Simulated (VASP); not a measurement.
An input for Quantum ESPRESSO's pw.x (written as the equivalent of a VASP run, and not itself run):

```
&CONTROL
  calculation = 'scf'
  pseudo_dir = './pseudo'
  outdir = './out'
  tprnfor = .true.
  tstress = .true.
/
&SYSTEM
  ibrav = 0
  nat = 2
  ntyp = 2
  ecutwfc = 84
  occupations = 'smearing'
  smearing = 'gaussian'
  degauss = 0.003675
  input_dft = 'pbe'
/
&ELECTRONS
  conv_thr = 7.3e-09
  electron_maxstep = 100
/
ATOMIC_SPECIES
  Y 88.906 Y.upf
  N 14.007 N.upf
CELL_PARAMETERS angstrom
     0.0000000    2.4524427    2.4524427
     2.4524427    0.0000000    2.4524427
     2.4524427    2.4524427   -0.0000000
ATOMIC_POSITIONS crystal
  Y   -0.0305818 -0.0305818  0.0305818
  N    0.5000000  0.5000000  0.5000000
K_POINTS automatic
  8 8 8 0 0 0
```

**Question.** Translate this input to VASP (INCAR, KPOINTS, POSCAR, choice of POTCAR).

**Answer.** Several could match; the one computed here: 
### KPOINTS
```
Automatic mesh
0
Gamma
8 8 8
0 0 0
```

INCAR:
```
SYSTEM = YN
PREC = Accurate; ENCUT = 600; LREAL = .False.
LASPH = .True.
EDIFF = 1E-7; NELM = 100; ALGO = Normal
LMAXMIX = 4
ISMEAR = 0; SIGMA = 0.05
GGA = PE
ISIF = 2
LWAVE = .False.; LCHARG = .False.
```

POSCAR:
```
YN
1
    0.0000000000     2.4524426897     2.4524426897
    2.4524426897     0.0000000000     2.4524426897
    2.4524426897     2.4524426897    -0.0000000000
Y N
1 1
Direct
 -0.0305817544  -0.0305817544   0.0305817544
  0.5000000000   0.5000000000   0.5000000000
```

POTCAR, in this order: Y_sv N (PBE.64 set). Program: vasp_std.

Limits of the translation: the potentials are each code's own (VASP's PAW set, PseudoDojo norm-conserving files in pw.x), so ENCUT and ecutwfc are chosen apart and not converted; conv_thr bounds pw.x's estimated SCF error, while EDIFF bounds the energy change between steps.

The compound is YN in the rock salt structure. This cell was strained or had an atom moved on purpose.
